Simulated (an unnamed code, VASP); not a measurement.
# Cross-check of GaN (F-43m) between VASP and the unnamed code

Aim: how closely do two programs agree when they are given the same cell, functional and k mesh? The cell is taken from a series of runs on this material, whose earlier steps may have relaxed, scaled, displaced or heated it; both programs get it as it stands.

Program: the unnamed code. Level of theory: plane waves, with VASP 6.6.1 beside it; r2SCAN. Results are calculated unless marked as measured.

### Step 1. Starting point

It takes space group F-43m (No. 216, cubic). Conventional cell: a = 4.498 Å, b = 4.498 Å, c = 4.498 Å, α = 90.00°, β = 90.00°, γ = 90.00°. Ga has 4 N at 1.95 Å nearest. N has 4 Ga at 1.95 Å nearest. Farther neighbours and most contacts between anions are not listed.

Coordinates:

```xyz
2
Lattice="0.0000 2.2491 2.2491 2.2491 0.0000 2.2491 2.2491 2.2491 0.0000" Properties=species:S:1:pos:R:3 pbc="T T T"
Ga    0.0000    0.0000    0.0000
N     1.1245    1.1245    1.1245
```

### Step 2. VASP: single point, r2SCAN

With cell and atoms fixed, the geometry can't cause a difference; cores, projectors, grids and the points listed under the comparison can.

Lines of VASP's logs that name or quote its potential files are left out.

Input file INCAR:

```
SYSTEM = GaN
PREC = Accurate
ENCUT = 580
EDIFF = 1E-06
NELM = 120
ISMEAR = -1
SIGMA = 0.01
LREAL = .FALSE.
ALGO = Normal
METAGGA = R2SCAN
LASPH = .TRUE.
NBANDS = 15
LORBIT = 11
LWAVE = .FALSE.
LCHARG = .FALSE.
ISIF = 2
GGA_COMPAT = .FALSE.
EFERMI = MIDGAP
LMIXTAU = .TRUE.
KPAR = 8
```

Input file POSCAR:

```
GaN
1.0
    0.0000000000      2.2490969496      2.2490969496
    2.2490969496      0.0000000000      2.2490969496
    2.2490969496      2.2490969496      0.0000000000
Ga N
1 1
Direct
    0.0000000000      0.0000000000      0.0000000000
    0.2500000000      0.2500000000      0.2500000000
```

Input file KPOINTS:

```
Automatic mesh
0
Gamma
11 11 11
0 0 0
```

PAW data sets: Ga_d and N (PBE family, release 64).

The run is started by

```sh
> mpirun -np 8 vasp_std
```

Numbers of over 12 decimals in the logs are rounded to 6 here.

Log:

```text
[banner, memory and clock lines left out]
running    8 mpi-ranks, on    1 nodes
 distrk:  each k-point on    1 cores,    8 groups
 distr:  one band on    1 cores,    1 groups

 POSCAR found type information on POSCAR GaN
 POSCAR found :  2 types and       2 ions
|                                                                             |
|           W    W    AA    RRRRR   N    N  II  N    N   GGGG   !!!           |
|           W    W   A  A   R    R  NN   N  II  NN   N  G    G  !!!           |
|           W    W  A    A  R    R  N N  N  II  N N  N  G       !!!           |
|           W WW W  AAAAAA  RRRRR   N  N N  II  N  N N  G  GGG   !            |
|           WW  WW  A    A  R   R   N   NN  II  N   NN  G    G                |
|           W    W  A    A  R    R  N    N  II  N    N   GGGG   !!!           |
|                                                                             |
|     For optimal performance we recommend to set                             |
|       NCORE = 2 up to number-of-cores-per-socket                            |
|     NCORE specifies how many cores store one orbital (NPAR=cpu/NCORE).      |
|     This setting can greatly improve the performance of VASP for DFT.       |
|     The default, NCORE=1 might be grossly inefficient on modern             |
|     multi-core architectures or massively parallel machines. Do your        |
|     Unfortunately you need to use the default for GW and RPA                |
|     calculations (for HF NCORE is supported but not extensively tested      |
|     yet).                                                                   |
|                                                                             |

|                                                                             |
|               ----> ADVICE to this user running VASP <----                  |
|                                                                             |
|     You enforced a specific xc type in the INCAR file but a different       |
|     [... a line on the potential file left out ...]
|     I HOPE YOU KNOW WHAT YOU ARE DOING!                                     |
|                                                                             |

 LDA part: xc-table for (None), standard interpolation
 POSCAR, INCAR and KPOINTS ok, starting setup
 FFT: planning ... GRIDC
 FFT: planning ... GRID_SOFT
 FFT: planning ... GRID
 WAVECAR not read
 entering main loop
       N       E                     dE             d eps       ncg     rms          rms(c)
DAV:   1     0.724551397987E+02    0.72455E+02   -0.10395E+04  1896   0.234E+03
DAV:   2    -0.205152901412E+02   -0.92970E+02   -0.86872E+02  1883   0.355E+02
DAV:   3    -0.267391667306E+02   -0.62239E+01   -0.61934E+01  1904   0.802E+01
DAV:   4    -0.268188322296E+02   -0.79665E-01   -0.79650E-01  2103   0.968E+00
DAV:   5    -0.268199699288E+02   -0.11377E-02   -0.11377E-02  2040   0.104E+00    0.720E+00
DAV:   6    -0.215492455771E+02    0.52707E+01   -0.35577E+00  2527   0.456E+01    0.267E+00
DAV:   7    -0.219641140595E+02   -0.41487E+00   -0.67786E-01  2068   0.978E+00    0.181E+00
DAV:   8    -0.217642280532E+02    0.19989E+00   -0.33125E-01  1918   0.694E+00    0.140E+00
DAV:   9    -0.218148514136E+02   -0.50623E-01   -0.17517E-01  1680   0.504E+00    0.684E-01
DAV:  10    -0.218968913298E+02   -0.82040E-01   -0.52013E-02  1694   0.332E+00    0.310E-01
DAV:  11    -0.219033568853E+02   -0.64656E-02   -0.16471E-03  2186   0.462E-01    0.291E-01
DAV:  12    -0.219023398471E+02    0.10170E-02   -0.85178E-05  1722   0.111E-01    0.257E-01
DAV:  13    -0.218974455716E+02    0.48943E-02   -0.30504E-03  1932   0.623E-01    0.214E-01
DAV:  14    -0.218974283169E+02    0.17255E-04   -0.22223E-04  1974   0.174E-01    0.170E-01
DAV:  15    -0.218974465669E+02   -0.18250E-04   -0.60520E-06  2170   0.229E-02    0.162E-01
DAV:  16    -0.218974822534E+02   -0.35686E-04   -0.35988E-05  1817   0.848E-02    0.252E-02
DAV:  17    -0.218974834219E+02   -0.11685E-05   -0.11236E-05  2184   0.782E-02    0.159E-02
DAV:  18    -0.218974881739E+02   -0.47520E-05   -0.27928E-06  1903   0.228E-02    0.906E-03
DAV:  19    -0.218974891239E+02   -0.94997E-06   -0.24871E-06  1726   0.217E-02
   1 F= -.21897489E+02 E0= -.21897489E+02  d E =0.000000E+00
```

OUTCAR, selected parts (step 2):

```text
ion  position               nearest neighbor table
   1  0.000  0.000  0.000-   2 1.95   2 1.95   2 1.95   2 1.95
   2  0.250  0.250  0.250-   1 1.95   1 1.95   1 1.95   1 1.95

  LATTYP: Found a face centered cubic cell.
 ALAT       =     4.4981938992

 Subroutine GETGRP returns: Found 24 space group operations
 (whereof 24 operations were pure point group operations)

The static configuration has the point symmetry T_d .

 Found     56 irreducible k-points:

   k-points           NKPTS =     56   k-points in BZ     NKDIM =     56   number of bands    NBANDS=     15

   dimension x,y,z NGX =    28 NGY =   28 NGZ =   28
   dimension x,y,z NGXF=    56 NGYF=   56 NGZF=   56

   ENCUT  =  580.0 eV  42.63 Ry    6.53 a.u.   6.25  6.25  6.25*2*pi/ulx,y,z

   NELECT =      18.0000    total number of electrons

 k-points in reciprocal lattice and weights: Automatic mesh
   0.00000000  0.00000000  0.00000000       0.001
   0.09090909  0.00000000  0.00000000       0.006
   0.18181818  0.00000000  0.00000000       0.006
   0.27272727  0.00000000  0.00000000       0.006
   0.36363636  0.00000000  0.00000000       0.006
   0.45454545  0.00000000  0.00000000       0.006
   0.09090909  0.09090909  0.00000000       0.005
   0.18181818  0.09090909  0.00000000       0.018
   0.27272727  0.09090909  0.00000000       0.018
[...]
-0.36363636  0.45454545  0.18181818       0.018
  -0.27272727  0.45454545  0.18181818       0.018

 average (electrostatic) potential at core
       1 -68.2458       2 -64.9223

 E-fermi :   6.1595

 k-point     1 :       0.0000    0.0000    0.0000
  band No.  band energies     occupation
    ...
      5      -8.3986      2.00000
      6      -8.3986      2.00000
      7       5.0802      2.00000
      8       5.0802      2.00000
      9       5.0802      2.00000
     10       7.2388      0.00000
     11      16.1226      0.00000
     12      16.1226      0.00000
     13      16.1226      0.00000
     14      23.7172      0.00000
    ...

 k-point     2 :       0.0909    0.0000    0.0000
  band No.  band energies     occupation
    ...
      5      -8.3997      2.00000
      6      -8.3997      2.00000
      7       4.1410      2.00000
      8       4.9883      2.00000
      9       4.9883      2.00000
     10       7.9780      0.00000
     11      15.6953      0.00000
     12      16.2677      0.00000
     13      16.2677      0.00000
     14      23.5582      0.00000
    ...

 k-point     3 :       0.1818    0.0000    0.0000
  band No.  band energies     occupation
    ...
      5      -8.3995      2.00000
      6      -8.3995      2.00000
      7       2.4726      2.00000
      8       4.7545      2.00000
      9       4.7545      2.00000
     10       9.0421      0.00000
     11      14.9575      0.00000
     12      16.5283      0.00000
     13      16.5283      0.00000
     14      22.5694      0.00000
    ...

  Total        0.1629647      0.1629647      0.1629647      0.0000000     -0.0000000     -0.0000000
  in kB       11.4749187     11.4749187     11.4749187      0.0000000     -0.0000000     -0.0000000
  external PRESSURE =      11.4749187 kB  Pullay stress =       0.0000000 kB

  energy-cutoff  :      580.00
  volume of cell :       22.75
      direct lattice vectors                 reciprocal lattice vectors
     0.000000000  2.249096950  2.249096950    -0.222311448  0.222311448  0.222311448
     2.249096950  0.000000000  2.249096950     0.222311448 -0.222311448  0.222311448
     2.249096950  2.249096950  0.000000000     0.222311448  0.222311448 -0.222311448

 POSITION                                       TOTAL-FORCE (eV/Angst)
 -----------------------------------------------------------------------------------
      0.00000      0.00000      0.00000        -0.000000     -0.000000     -0.000000
      1.12455      1.12455      1.12455         0.000000      0.000000      0.000000
 -----------------------------------------------------------------------------------
    total drift:                               -0.000001     -0.000001     -0.000001

  FREE ENERGIE OF THE ION-ELECTRON SYSTEM (eV)
  ---------------------------------------------------
  free  energy   TOTEN  =       -21.8974891239 eV

  energy  without entropy=      -21.8974891239  energy(sigma->0) =      -21.89748912

 total charge
# of ion       s       p       d       tot
------------------------------------------
    1        0.758   0.885  10.193  11.836
    2        1.230   2.547   0.000   3.777
--------------------------------------------------
tot          1.988   3.432  10.193  15.613

[... 3 further parts left out ...]
```

The gap is read on the k-mesh alone, so it is an upper bound where the band edges lie off the mesh. The PAW data sets were made with PBE, which is usual practice but a small mismatch for other functionals.

### Step 3. The unnamed code: single point, r2SCAN

The unnamed code runs on its PAW soft_1 files.

The same cell, functional, mesh and smearing now go to the unnamed code.

Input file input.yaml:

```yaml
crystal:
  lattice:
    - [0.0, 2.2490969496, 2.2490969496]
    - [2.2490969496, 0.0, 2.2490969496]
    - [2.2490969496, 2.2490969496, 0.0]
  atoms:
    - { symbol: Ga, position: [0.0, 0.0, 0.0] }
    - { symbol: "N", position: [0.25, 0.25, 0.25] }
basis:
  ecutwfc: 500
  xc_grid: 2
hamiltonian:
  xc: r2scan
  pseudopotentials: { kind: paw, paw: { folder: soft_1 } }
kpoints:
  mp_grid: { grid: [11, 11, 11] }
scf:
  occupations: { method: fermi_dirac, width: 0.01 }
  max_iter: 100
  lower_state_search: "off"
checkpoint:
  write: "../dense.run"
  compress: false
  write_wavefunctions: false
  write_every: 100000
```

The run is started by

```sh
> dft run input.yaml --threads 32 --pin off --max-ram 84787MiB --backend cuda --events-out ev --progress --plain --runs-dir out --max-vram 78GiB
```

Log:

```text
Engine: dft, aarch64-unknown-linux-gnu
Pseudopotentials: kind: paw
Pseudopotential: Ga, paw, valence charge 13, recommended cutoff 500 eV (meta_gga), soft_1/Ga.paw
Pseudopotential: N, paw, valence charge 5, recommended cutoff 500 eV (meta_gga), soft_1/N.paw
Functional definition: r2SCAN
  parameter k0 = 0.174
  parameter k1 = 0.065
  parameter a1 = 4.9479
  exchange = r2scan_x(k0 = k0, k1 = k1, a1 = a1)
  correlation = r2scan_c
device memory: the entry about to start is reckoned to put 1.3 GiB on a device that reports 132.8 GiB free (of which the cap on the GPU budget leaves the run 78.0 GiB)
GPU FFT provider: cuFFT
GPU libraries: cuBLAS 13.8.1, cuFFT 12.4.0, cuSOLVER 12.3.2
GPU matrix products: emulated (plane waves: as basis.precision tells), large ones in fixed point in workspaces of 1.00 GiB
Crystal: 2 atoms, lattice volume = 22.754 Å³
Basis set: ecut = 500 eV, 561 PW (Γ), exchange–correlation on 48×48×48 points (8 copies of the dense FFT grid, shifted against one another)
Bands: 13, of which v1, the nominal top of the filled ones, is band 9 counted from 1 (8 counted from 0)
Symmetry: 24 space group operations
Space group: F-43m (ITA 216), of the structure as read, at distance tolerance 2.8e-5 Å
k-points: 56 of 1331 (time reversal used)
Non-local potential: Ga, projectors of the file, l = 0: 2, l = 1: 2, l = 2: 3, l = 3: 1
Non-local potential: N, projectors of the file, l = 0: 2, l = 1: 2, l = 2: 1
PAW form: soft (Blöchl's): semilocal exchange-correlation on the pseudo side does not see the compensation charge
PAW frozen core: Ga, regenerated for the run's functional (the file was generated under x = pbe(κ = 0.804, μ = 0.219515), c = pbe(β = 0.066725))
PAW frozen core: N, regenerated for the run's functional (the file was generated under x = pbe(κ = 0.804, μ = 0.219515), c = pbe(β = 0.066725))
PAW one-centre angular grid: Ga, 590 points (default); XC on 160 Gauss nodes
PAW one-centre angular grid: N, 302 points (default); XC on 160 Gauss nodes
Initial density: superposition of atomic densities (chi_scale 0.1, normalization cell, long waves kept (reshape's long-wave potential 0.00 eV rms))
Initial wavefunctions: pseudopotential atomic-orbital guess
GPU buffer pool allocated for 13824 grid points (all kernels)
GPU transforms: local potential and band sums: pruned to the plane-wave sphere, on 24×24×24
Functional: x = r2scan, c = r2scan; τ floored in thin density (d = 2e-4 eV/Å³)
SCF iter   1: F=-4175.490174 eV  HF=-4176.851803 eV  |Δ(HF+E_count)|=         —  Δρ=1.16e-1  dr2=2.46e0  dr2_τ=2.86e-1  Hψ=3915
preconditioner: auto → none  [insulator: Δε(μ)=2.745 eV  Ē_g=20.242 eV  σ=0.010 eV  W_gap=1.00  n_scr=8 (ndim 8)  ℏωp=33.0 eV  f_vac=0.000  D(μ)=0.00/eV (n_scr^D=0)  ε∞_Penn≈3.7]
SCF iter   2: F=-4176.269684 eV  HF=-4176.406309 eV  |Δ(HF+E_count)|=   4.45e-1  Δρ=5.47e-2  dr2=3.28e-1  dr2_τ=9.40e-2  Hψ=2154
SCF iter   3: F=-4176.367620 eV  HF=-4176.379049 eV  |Δ(HF+E_count)|=   2.73e-2  Δρ=2.08e-2  dr2=5.19e-2  dr2_τ=4.74e-3  Hψ=1510
SCF iter   4: F=-4176.368779 eV  HF=-4176.380880 eV  |Δ(HF+E_count)|=   1.83e-3  Δρ=1.34e-2  dr2=1.72e-2  dr2_τ=2.44e-4  Hψ=1839
SCF iter   5: F=-4176.375789 eV  HF=-4176.376294 eV  |Δ(HF+E_count)|=   4.59e-3  Δρ=2.80e-3  dr2=7.06e-4  dr2_τ=1.64e-5  Hψ=1624
SCF iter   6: F=-4176.376177 eV  HF=-4176.376179 eV  |Δ(HF+E_count)|=   1.15e-4  Δρ=4.10e-4  dr2=1.49e-5  dr2_τ=2.56e-7  Hψ=1638
SCF iter   7: F=-4176.376189 eV  HF=-4176.376189 eV  |Δ(HF+E_count)|=   1.08e-5  Δρ=3.05e-5  dr2=1.25e-7  dr2_τ=1.51e-9  Hψ=1134
SCF iter   8: F=-4176.376189 eV  HF=-4176.376189 eV  |Δ(HF+E_count)|=   3.16e-8  Δρ=2.79e-6  dr2=1.26e-9  dr2_τ=1.79e-11  Hψ=1502
SCF 1 converged in 8 iterations: F = -4176.376189 eV  dr2 = 1.26e-9
  greatest PAW one-centre occupation: 0.994 electrons in one spin orbital (limit 2), on the Ga atom at site 0 (counted from 0), in its partial waves of l = 2
SCF converged after 8 iterations
Free energy (F): -4176.376189 eV
Harris-Foulkes:  -4176.376189 eV  (|F-HF|=1.14e-10)
Internal energy: -4176.376189 eV  (E = F + TS)
E sigma→0 (E₀):  -4176.376189 eV
Fermi energy:    10.539345 eV
--- Per-component energies (eV) ---
  E_band       = -15.183293
  E_kinetic    = 240.485565
  E_local      = -1412.518282  (includes V_loc(G=0)·N_el)
  E_nonlocal   = -53.044747
  E_hartree    = 897.211970
  E_xc         = -115.858242
  E_vxc        = -140.032386  (∫ρ·V_xc dr)
  E_paw        = -2141.426740  (= ΣΔE_a)
  E_vpaw       = -452.135751  (= ΣTr[D̂ρ^β])
  E_aug_tail   = 0.000016  (compensation charges beyond the density's cutoff)
  E_vtau       = 7.638786  (kinetic-family band-sum trace: ∫τ·v_τ [+ j·A + Jᵃ·Aᵃ] dr)
  E_ewald      = -1590.543099
  E_core_change = -0.682630  (= ΣΔE_core)
  E_smearing   = -0.000000  (= −TS)
  E_closure    = 0.000000  (closes the sum)
  Σ components = -4176.376189   (vs F -4176.376189, Δ=0.00e0)
```

Elapsed: 1.1 s, on 1 × NVIDIA GB200 (shared by up to 2 runs) with 32 threads of Arm Neoverse V2, shared host; peak memory 1 GiB.

### Step 4. Differences

Known differences besides the potentials themselves: VASP keeps PBE cores, the unnamed code makes them for the functional; the cutoff is 500 eV in the unnamed code and 580 eV in VASP. Total energies have different zeros and are not compared.

Compared:

```
              quantity  unnamed  VASP  difference
gap on the k mesh (eV)   2.168  2.159      +0.010
```

A gap on the mesh is an upper bound, since the band edges may lie between its points.

### Step 5. Outcome

| Quantity | Value |
| --- | --- |
| difference in gap on the k mesh (single point, r2SCAN) | 0.0098 eV |

In words: The difference in gap on the k mesh is 0.0098 eV (single point, r2SCAN), within the 0.08 eV picked in this series as the mark of a large difference. VASP runs on this material, other cells and data sets included, that failed, so that no pair exists: single point, r2SCAN (timeout). Such differences can come from data sets, numerical settings and the points named under the comparisons, not from the functional's error against experiment.

[Lines on the potential files, build, host, timing and source positions are cut from VASP's logs without a mark.]

[Logs are printed without paths, hosts, clocks, repeated set-up lines and the standing remarks that a program may print on its own settings, such as how far it seeks lower states.]

[Hosts, paths, dates, database ids (printed as entryN), source tags and the programs' standing remarks are cut or masked in the printed files.]

[VASP runs that did not converge can be left out without a line of their own.]
